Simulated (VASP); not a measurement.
OSZICAR of a VASP run on MnF$_{2}$ (rutile):

### OSZICAR
```
       N       E                     dE             d eps       ncg     rms          rms(c)
DAV:   1     0.784119754322E+03    0.78412E+03   -0.34808E+04  3096   0.223E+03
DAV:   2     0.382476937047E+02   -0.74587E+03   -0.71856E+03  3368   0.609E+02
DAV:   3    -0.396942340026E+02   -0.77942E+02   -0.77217E+02  3392   0.202E+02
DAV:   4    -0.419618195588E+02   -0.22676E+01   -0.22254E+01  3664   0.330E+01
DAV:   5    -0.419954762931E+02   -0.33657E-01   -0.33653E-01  3208   0.468E+00    0.259E+01
DAV:   6    -0.385893441402E+02    0.34061E+01   -0.22306E+01  3744   0.366E+01    0.179E+01
DAV:   7    -0.387090692784E+02   -0.11973E+00   -0.16669E+00  3248   0.108E+01    0.117E+01
DAV:   8    -0.384592170358E+02    0.24985E+00   -0.48685E-01  3120   0.682E+00    0.353E+00
DAV:   9    -0.387607949226E+02   -0.30158E+00   -0.12923E-01  3624   0.400E+00    0.995E-01
DAV:  10    -0.387625267158E+02   -0.17318E-02   -0.17928E-02  3296   0.948E-01    0.149E-01
DAV:  11    -0.387627532253E+02   -0.22651E-03   -0.50371E-04  3544   0.219E-01    0.647E-02
DAV:  12    -0.387629089897E+02   -0.15576E-03   -0.94025E-05  3392   0.766E-02    0.409E-02
DAV:  13    -0.387629440513E+02   -0.35062E-04   -0.33206E-05  3224   0.455E-02    0.942E-03
DAV:  14    -0.387629453443E+02   -0.12930E-05   -0.17942E-06  2456   0.115E-02    0.556E-03
DAV:  15    -0.387629456907E+02   -0.34645E-06   -0.72976E-07  1776   0.556E-03
   1 F= -.30188466E+02 E0= -.30188466E+02  d E =-.301885E+02  mag=     0.0000
```

### Question
Which electronic solver shows in the log?

### Answer
It is blocked Davidson (ALGO = Normal, or the opening steps of other solvers). The INCAR had ALGO = Normal.

### Question
How was spin treated?

### Answer
Collinear spin (ISPIN = 2): the summary line carries one mag value, 0.00 μB in the cell. The run is antiferromagnetic: the two Mn moments, 4.48 and -4.48 μB, cancel.

### Question
Can the final energy be trusted as converged?

### Answer
The run converged. It stopped with EDIFF = 1E-6, NELM = 100, NSW = 40 and EDIFFG = -0.02 after 1 ionic step (PBE GGA, plane waves, VASP's PBE PAW potentials (set 64)).

The compound is MnF2 in the rutile structure. This run is itself a relaxation under an external pressure of 20 GPa (PSTRESS = 200), so F on the summary line is the enthalpy E + PV, while the last DAV line gives the energy E.
